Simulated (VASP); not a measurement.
# Cu3Sn: structure and properties in VASP, part 4 of 5

How well does AM05 reproduce what experiment finds for Cu3Sn? The cell is relaxed first, and properties follow on it. The start is a cell from a database of measured crystal structures.

VASP 6.6.1; AM05; plane waves and PAW (Cu, Sn_d).

So far. Step 5 (Band structure (AM05)): There is no gap at this level. Step 6 (Total and projected DOS (AM05)): The finer mesh and the other smearing move the Fermi level by -0.01 eV from the 6×5×6 run, a small shift, which tests the Fermi level alone. Of the states within 0.3 eV of the Fermi level, the largest shares in the PAW spheres are Cu d 36 %, Sn p 15 % and Cu p 14 %. The rest lies in smaller channels or between the spheres. The relaxed cell has a, b, c = 4.266, 5.443, 4.728 Å (conventional setting).

**7. Vibrations at Γ (AM05)**

Zone-centre modes test whether the atoms sit at a minimum within this cell. IBRION = 8 takes the force constants from linear response, which needs tightly converged orbitals.

File INCAR:

```
SYSTEM = Cu3Sn
PREC = Accurate
ENCUT = 400
EDIFF = 1E-08
NELM = 100
ISMEAR = 1
SIGMA = 0.2
LREAL = .FALSE.
ALGO = Normal
GGA = AM
NBANDS = 58
LASPH = .TRUE.
LORBIT = 11
LWAVE = .FALSE.
LCHARG = .FALSE.
KPAR = 4
IBRION = 8
ISIF = 2
```

File POSCAR:

```
Cu3Sn
1.0
    4.2659436407      0.0000000000      0.0000000000
    0.0000000000      5.4434882120      0.0000000000
    0.0000000000      0.0000000000      4.7280877705
Cu Sn
6 2
Direct
    0.5000000000      0.0000000000      0.3039339253
    0.0000000000      0.5000000000      0.6960660747
    0.0000000000      0.2484963417      0.1575205400
    0.0000000000      0.7515036583      0.1575205400
    0.5000000000      0.7484963417      0.8424794600
    0.5000000000      0.2515036583      0.8424794600
    0.0000000000      0.0000000000      0.6599827050
    0.5000000000      0.5000000000      0.3400172950
```

File KPOINTS:

```
Automatic mesh
0
Gamma
7 6 7
0 0 0
```

The projector-augmented-wave data sets are Cu and Sn_d (PBE family, release 64).

Run with:

```sh
> mpirun -np 4 vasp_std
```

Output:

```text
[... set-up lines as in an earlier step ...]
 entering main loop
       N       E                     dE             d eps       ncg     rms          rms(c)
DAV:   1     0.906176481571E+03    0.90618E+03   -0.33973E+04  7464   0.245E+03
DAV:   2     0.118020988628E+03   -0.78816E+03   -0.76146E+03  7424   0.570E+02
DAV:   3    -0.316816864070E+02   -0.14970E+03   -0.14275E+03  7552   0.252E+02
DAV:   4    -0.389942912241E+02   -0.73126E+01   -0.72173E+01  8684   0.741E+01
DAV:   5    -0.392646177708E+02   -0.27033E+00   -0.27011E+00 11016   0.133E+01    0.214E+01
DAV:   6    -0.368213558664E+02    0.24433E+01   -0.81220E+01  9338   0.128E+02    0.132E+01
DAV:   7    -0.325878770826E+02    0.42335E+01   -0.18264E+01  8252   0.644E+01    0.248E+00
DAV:   8    -0.326414842560E+02   -0.53607E-01   -0.16857E+00 10634   0.145E+01    0.236E+00
DAV:   9    -0.325634091100E+02    0.78075E-01   -0.30323E-01  9228   0.133E+01    0.106E+00
DAV:  10    -0.325501162558E+02    0.13293E-01   -0.10535E-01  8954   0.741E+00    0.319E-01
DAV:  11    -0.325518074027E+02   -0.16911E-02   -0.24302E-02  8172   0.139E+00    0.157E-01
DAV:  12    -0.325519027659E+02   -0.95363E-04   -0.16431E-03  8446   0.731E-01    0.174E-01
DAV:  13    -0.325512862743E+02    0.61649E-03   -0.12251E-03  8632   0.671E-01    0.319E-02
DAV:  14    -0.325513090815E+02   -0.22807E-04   -0.56140E-04 10640   0.233E-01    0.268E-02
DAV:  15    -0.325512999187E+02    0.91627E-05   -0.39453E-05 10094   0.723E-02    0.141E-02
DAV:  16    -0.325513016696E+02   -0.17509E-05   -0.32180E-06 10188   0.179E-02    0.148E-02
DAV:  17    -0.325512969573E+02    0.47123E-05   -0.11128E-05  8426   0.499E-02    0.427E-03
DAV:  18    -0.325512968850E+02    0.72301E-07   -0.16263E-06 10334   0.122E-02    0.232E-03
DAV:  19    -0.325512968395E+02    0.45473E-07   -0.11182E-07  7080   0.356E-03    0.910E-04
DAV:  20    -0.325512968521E+02   -0.12613E-07   -0.12039E-08  4566   0.177E-03    0.170E-04
DAV:  21    -0.325512968410E+02    0.11110E-07   -0.50463E-09  3998   0.923E-04    0.298E-04
DAV:  22    -0.325512968463E+02   -0.52751E-08   -0.22453E-09  3982   0.834E-04
   1 F= -.32551297E+02 E0= -.32551100E+02  d E =-.589237E-03
 Linear response reoptimize wavefunctions to high precision
DAV:   1    -0.325512968489E+02   -0.25648E-08   -0.11010E-09  3970   0.271E-04
DAV:   2    -0.325512968490E+02   -0.11278E-09   -0.44073E-10  3940   0.187E-04
DAV:   3    -0.325512968489E+02    0.70941E-10   -0.19952E-10  3932   0.115E-04
 Linear response DOF=           9
 Linear response progress:
  Degree of freedom:   1/  9
       N       E                     dE             d eps       ncg     rms          rms(c)
RMM:   1    -0.248188973412E+00   -0.24819E+00   -0.16321E-01 22688   0.282E+00
RMM:   2    -0.242961824268E+00    0.52271E-02   -0.61638E-03 15670   0.758E-01    0.101E-01
RMM:   3    -0.243186565433E+00   -0.22474E-03   -0.10539E-03 21325   0.166E-01    0.667E-02
RMM:   4    -0.243489714361E+00   -0.30315E-03   -0.26059E-04 24780   0.751E-02    0.115E-02
RMM:   5    -0.243439918566E+00    0.49796E-04   -0.80568E-06 23896   0.158E-02    0.469E-03
RMM:   6    -0.243431683827E+00    0.82347E-05   -0.11670E-06 20214   0.712E-03    0.211E-03
RMM:   7    -0.243428917712E+00    0.27661E-05   -0.38107E-07 18367   0.466E-03    0.664E-04
RMM:   8    -0.243424530197E+00    0.43875E-05   -0.14641E-07 23981   0.166E-03    0.295E-04
RMM:   9    -0.243422962978E+00    0.15672E-05   -0.15348E-08 25975   0.575E-04    0.166E-04
RMM:  10    -0.243421701099E+00    0.12619E-05   -0.75355E-09 19215   0.276E-04    0.823E-05
RMM:  11    -0.243421372898E+00    0.32820E-06    0.37273E-10 19292   0.172E-04    0.490E-05
RMM:  12    -0.243421414261E+00   -0.41364E-07    0.58027E-10 25356   0.916E-05    0.828E-06
RMM:  13    -0.243421401756E+00    0.12505E-07   -0.69888E-10 23052   0.491E-05    0.427E-06
RMM:  14    -0.243421386887E+00    0.14869E-07   -0.16288E-10 24339   0.371E-05    0.181E-06
RMM:  15    -0.243421389344E+00   -0.24566E-08   -0.15688E-10 21414   0.349E-05    0.101E-06
 first order change of Fermi-energy   0.18084E-05
 force on displaced ion       1 direction 1 :  -5.204   0.000   0.003
 Linear response progress:
  Degree of freedom:   2/  9
       N       E                     dE             d eps       ncg     rms          rms(c)
RMM:   1    -0.249932958954E+00   -0.24993E+00   -0.16032E-01 20019   0.290E+00
RMM:   2    -0.244581327758E+00    0.53516E-02   -0.58904E-03 13980   0.779E-01    0.100E-01
RMM:   3    -0.244867150588E+00   -0.28582E-03   -0.11979E-03 18261   0.176E-01    0.660E-02
RMM:   4    -0.245134744762E+00   -0.26759E-03   -0.23368E-04 17563   0.949E-02    0.279E-02
RMM:   5    -0.245169126773E+00   -0.34382E-04   -0.82935E-05 14747   0.734E-02    0.793E-03
RMM:   6    -0.245160025540E+00    0.91012E-05   -0.24672E-05 18769   0.249E-02    0.500E-03
RMM:   7    -0.245133799762E+00    0.26226E-04   -0.34234E-06 19800   0.934E-03    0.265E-03
RMM:   8    -0.245137325502E+00   -0.35257E-05   -0.96555E-07 16305   0.502E-03    0.150E-03
RMM:   9    -0.245142721486E+00   -0.53960E-05   -0.53362E-07 19321   0.282E-03    0.439E-04
RMM:  10    -0.245139637943E+00    0.30835E-05    0.52099E-08 21268   0.108E-03    0.363E-04
RMM:  11    -0.245136818134E+00    0.28198E-05   -0.51587E-08 20755   0.466E-04    0.507E-05
RMM:  12    -0.245136409094E+00    0.40904E-06   -0.27604E-09 19787   0.177E-04    0.262E-05
RMM:  13    -0.245136369232E+00    0.39862E-07    0.35742E-09 22451   0.808E-05    0.178E-05
RMM:  14    -0.245136419615E+00   -0.50382E-07    0.42424E-10 19605   0.558E-05    0.973E-06
RMM:  15    -0.245136454324E+00   -0.34709E-07   -0.53771E-09 20595   0.458E-05    0.498E-06
RMM:  16    -0.245136486555E+00   -0.32231E-07   -0.20731E-09 19689   0.437E-05    0.626E-07
RMM:  17    -0.245136488474E+00   -0.19189E-08   -0.29558E-09 20291   0.401E-05    0.370E-07
 first order change of Fermi-energy   0.16557E-04
 force on displaced ion       1 direction 2 :   0.000  -5.717   0.001
 Linear response progress:
  Degree of freedom:   3/  9
       N       E                     dE             d eps       ncg     rms          rms(c)
RMM:   1    -0.248705108225E+00   -0.24871E+00   -0.15817E-01 13613   0.275E+00
RMM:   2    -0.244113953642E+00    0.45912E-02   -0.10661E-02 10665   0.863E-01    0.109E-01
RMM:   3    -0.244295165755E+00   -0.18121E-03   -0.10883E-03 13046   0.183E-01    0.707E-02
RMM:   4    -0.244443970378E+00   -0.14880E-03   -0.25641E-04 10302   0.130E-01    0.454E-02
RMM:   5    -0.244514668272E+00   -0.70698E-04   -0.16769E-04 10468   0.102E-01    0.621E-03
RMM:   6    -0.244504761121E+00    0.99072E-05   -0.64119E-05 12918   0.356E-02    0.770E-03
[...]
RMM:   5    -0.245066570856E+00   -0.11151E-04   -0.54356E-05 13894   0.641E-02    0.977E-03
RMM:   6    -0.245053981639E+00    0.12589E-04   -0.31426E-06 15822   0.214E-02    0.463E-03
RMM:   7    -0.245048812094E+00    0.51695E-05   -0.13906E-06 16608   0.962E-03    0.195E-03
RMM:   8    -0.245048815592E+00   -0.34979E-08   -0.46170E-08 16547   0.530E-03    0.731E-04
 first order change of Fermi-energy  -0.78433E-02
 force on displaced ion       3 direction 2 :   0.000  -4.165   0.204
 Linear response progress:
  Degree of freedom:   6/  9
       N       E                     dE             d eps       ncg     rms          rms(c)
RMM:   1    -0.249692246796E+00   -0.24969E+00   -0.16961E-01 20966   0.298E+00
RMM:   2    -0.243863384452E+00    0.58289E-02   -0.41621E-03 13008   0.748E-01    0.106E-01
RMM:   3    -0.244033079818E+00   -0.16970E-03   -0.96996E-04 18731   0.170E-01    0.698E-02
RMM:   4    -0.244210526622E+00   -0.17745E-03   -0.21838E-04 14443   0.125E-01    0.417E-02
RMM:   5    -0.244289244143E+00   -0.78718E-04   -0.13909E-04 14722   0.974E-02    0.590E-03
RMM:   6    -0.244281855700E+00    0.73884E-05   -0.61029E-05 17530   0.355E-02    0.724E-03
RMM:   7    -0.244275915170E+00    0.59405E-05   -0.25071E-06 23670   0.814E-03    0.646E-03
RMM:   8    -0.244249989552E+00    0.25926E-04    0.18336E-07 17422   0.582E-03    0.336E-03
RMM:   9    -0.244237405361E+00    0.12584E-04   -0.59103E-07 15220   0.547E-03    0.995E-04
RMM:  10    -0.244236404515E+00    0.10008E-05   -0.19374E-07 17960   0.293E-03    0.731E-04
RMM:  11    -0.244237286030E+00   -0.88152E-06   -0.32136E-08 21417   0.916E-04    0.660E-04
RMM:  12    -0.244241950614E+00   -0.46646E-05   -0.24760E-07 19043   0.868E-04    0.126E-04
RMM:  13    -0.244241827155E+00    0.12346E-06    0.26667E-08 18937   0.348E-04    0.126E-04
RMM:  14    -0.244241255664E+00    0.57149E-06   -0.34142E-10 17615   0.169E-04    0.464E-05
RMM:  15    -0.244240850431E+00    0.40523E-06    0.96754E-12 20861   0.115E-04    0.173E-05
RMM:  16    -0.244240988814E+00   -0.13838E-06   -0.10125E-09 20299   0.688E-05    0.743E-06
RMM:  17    -0.244240983804E+00    0.50101E-08   -0.33013E-09 21843   0.495E-05    0.669E-06
 first order change of Fermi-energy   0.41128E-01
 force on displaced ion       3 direction 3 :   0.000   0.197  -4.967
 Linear response progress:
  Degree of freedom:   7/  9
       N       E                     dE             d eps       ncg     rms          rms(c)
RMM:   1    -0.208543167911E+00   -0.20854E+00    0.88956E-01 12671   0.971E+00
RMM:   2    -0.219488841799E+00   -0.10946E-01   -0.44949E-02 24173   0.110E+00    0.598E-02
RMM:   3    -0.220042195903E+00   -0.55335E-03   -0.61503E-03 23808   0.341E-01    0.257E-02
RMM:   4    -0.220150642032E+00   -0.10845E-03   -0.65272E-04 24982   0.112E-01    0.163E-02
RMM:   5    -0.220236665598E+00   -0.86024E-04   -0.92565E-05 22999   0.362E-02    0.639E-03
RMM:   6    -0.220269232524E+00   -0.32567E-04   -0.21047E-05 20546   0.180E-02    0.337E-03
RMM:   7    -0.220275962418E+00   -0.67299E-05   -0.50446E-06 19738   0.964E-03    0.139E-03
RMM:   8    -0.220284907032E+00   -0.89446E-05   -0.10820E-07 26318   0.409E-03    0.357E-04
RMM:   9    -0.220288077800E+00   -0.31708E-05   -0.27795E-07 26803   0.186E-03    0.962E-05
RMM:  10    -0.220288780546E+00   -0.70275E-06    0.27503E-07 25445   0.901E-04    0.850E-05
RMM:  11    -0.220289116565E+00   -0.33602E-06   -0.17741E-08 23605   0.505E-04    0.516E-05
RMM:  12    -0.220289635323E+00   -0.51876E-06    0.90451E-08 24725   0.311E-04    0.124E-05
RMM:  13    -0.220289684085E+00   -0.48762E-07    0.33298E-08 25634   0.194E-04    0.823E-06
RMM:  14    -0.220289726080E+00   -0.41995E-07    0.31686E-08 24010   0.133E-04    0.475E-06
RMM:  15    -0.220289839640E+00   -0.11356E-06    0.73528E-09 26201   0.102E-04    0.240E-06
RMM:  16    -0.220289798715E+00    0.40925E-07    0.68229E-09 25663   0.821E-05    0.216E-06
RMM:  17    -0.220289822491E+00   -0.23776E-07    0.65787E-10 25515   0.718E-05    0.103E-06
RMM:  18    -0.220289838761E+00   -0.16271E-07    0.53714E-10 23278   0.659E-05    0.327E-07
RMM:  19    -0.220289842819E+00   -0.40581E-08   -0.14381E-09 21060   0.623E-05    0.217E-07
 first order change of Fermi-energy   0.42007E-04
 force on displaced ion       7 direction 1 :  -8.585   0.000   0.000
 Linear response progress:
  Degree of freedom:   8/  9
       N       E                     dE             d eps       ncg     rms          rms(c)
RMM:   1    -0.213912607008E+00   -0.21391E+00    0.89489E-01 11152   0.978E+00
RMM:   2    -0.225003772178E+00   -0.11091E-01   -0.57939E-02 19833   0.143E+00    0.759E-02
RMM:   3    -0.224779819960E+00    0.22395E-03   -0.88266E-03 17544   0.574E-01    0.531E-02
RMM:   4    -0.224729591037E+00    0.50229E-04   -0.18083E-03 17146   0.294E-01    0.321E-02
RMM:   5    -0.224787716407E+00   -0.58125E-04   -0.37439E-04 20052   0.112E-01    0.142E-02
RMM:   6    -0.224860530492E+00   -0.72814E-04   -0.14947E-04 22146   0.456E-02    0.711E-03
RMM:   7    -0.224884742835E+00   -0.24212E-04    0.26907E-05 20110   0.218E-02    0.373E-03
RMM:   8    -0.224908103806E+00   -0.23361E-04   -0.58477E-06 19195   0.107E-02    0.177E-03
RMM:   9    -0.224929464655E+00   -0.21361E-04   -0.13089E-05 23286   0.471E-03    0.292E-04
RMM:  10    -0.224930022046E+00   -0.55739E-06   -0.78521E-06 22223   0.198E-03    0.172E-04
RMM:  11    -0.224931323208E+00   -0.13012E-05   -0.44854E-06 22707   0.896E-04    0.759E-05
RMM:  12    -0.224931199451E+00    0.12376E-06   -0.25355E-06 21469   0.456E-04    0.549E-05
RMM:  13    -0.224931187201E+00    0.12250E-07   -0.15088E-06 22184   0.248E-04    0.308E-05
RMM:  14    -0.224931471680E+00   -0.28448E-06   -0.49726E-07 21202   0.153E-04    0.113E-05
RMM:  15    -0.224931581174E+00   -0.10949E-06   -0.24325E-07 22733   0.103E-04    0.527E-06
RMM:  16    -0.224931573896E+00    0.72783E-08   -0.10435E-07 21500   0.808E-05    0.403E-06
RMM:  17    -0.224931576178E+00   -0.22815E-08   -0.36292E-09 21157   0.705E-05    0.250E-06
 first order change of Fermi-energy  -0.14796E-04
 force on displaced ion       7 direction 2 :   0.000  -8.863   0.001
 Linear response progress:
  Degree of freedom:   9/  9
       N       E                     dE             d eps       ncg     rms          rms(c)
RMM:   1    -0.210869747970E+00   -0.21087E+00    0.90689E-01  8104   0.981E+00
RMM:   2    -0.222169528597E+00   -0.11300E-01   -0.55451E-02 13862   0.135E+00    0.697E-02
RMM:   3    -0.222043995816E+00    0.12553E-03   -0.74080E-03 12678   0.539E-01    0.414E-02
RMM:   4    -0.222156632708E+00   -0.11264E-03   -0.14692E-03 11882   0.270E-01    0.337E-02
RMM:   5    -0.222229039257E+00   -0.72407E-04   -0.38652E-04 14577   0.102E-01    0.159E-02
RMM:   6    -0.222313883865E+00   -0.84845E-04   -0.55650E-05 16267   0.406E-02    0.548E-03
RMM:   7    -0.222358525819E+00   -0.44642E-04   -0.18396E-05 15554   0.175E-02    0.268E-03
RMM:   8    -0.222366651845E+00   -0.81260E-05   -0.26538E-06 13849   0.938E-03    0.113E-03
RMM:   9    -0.222373191076E+00   -0.65392E-05    0.12059E-06 17128   0.418E-03    0.399E-04
RMM:  10    -0.222377629455E+00   -0.44384E-05    0.10974E-07 15715   0.192E-03    0.181E-04
RMM:  11    -0.222378060525E+00   -0.43107E-06    0.28542E-07 15128   0.101E-03    0.875E-05
RMM:  12    -0.222378084650E+00   -0.24125E-07    0.97570E-08 15629   0.535E-04    0.543E-05
RMM:  13    -0.222378383320E+00   -0.29867E-06   -0.82983E-08 15336   0.298E-04    0.291E-05
RMM:  14    -0.222378706984E+00   -0.32366E-06    0.88255E-08 15582   0.185E-04    0.860E-06
RMM:  15    -0.222378649271E+00    0.57713E-07   -0.61083E-08 16250   0.124E-04    0.104E-05
RMM:  16    -0.222378800913E+00   -0.15164E-06    0.81023E-09 15161   0.954E-05    0.165E-06
RMM:  17    -0.222378789055E+00    0.11858E-07   -0.12948E-08 17335   0.786E-05    0.132E-06
RMM:  18    -0.222378807777E+00   -0.18721E-07    0.69579E-09 15415   0.710E-05    0.330E-07
RMM:  19    -0.222378807926E+00   -0.14972E-09   -0.19816E-09 15214   0.669E-05    0.117E-07
 first order change of Fermi-energy  -0.29376E-02
 force on displaced ion       7 direction 3 :  -0.000   0.000  -8.111
 Linear response finished
```

It took 40 min on 4 MPI ranks of Intel Xeon Platinum 8375C at 2.90GHz (Ice Lake), shared host; peak memory 4.7 GiB; 2.7 h of CPU time.

(Continued in part 5 of 5.)

[Lines on the potential files, build, host, timing and source positions are cut from VASP's logs without a mark.]

[Logs are printed without paths, hosts, clocks, repeated set-up lines and the standing remarks that a program may print on its own settings, such as how far it seeks lower states.]

[Hosts, paths, dates, database ids (printed as entryN), source tags and the programs' standing remarks are cut or masked in the printed files.]

[A measured line is paired with the nearest computed mode of its activity, which favours agreement.]

[In band tables of VASP the shares of atoms and orbitals are scaled to a sum of 1 inside the atoms' spheres.]
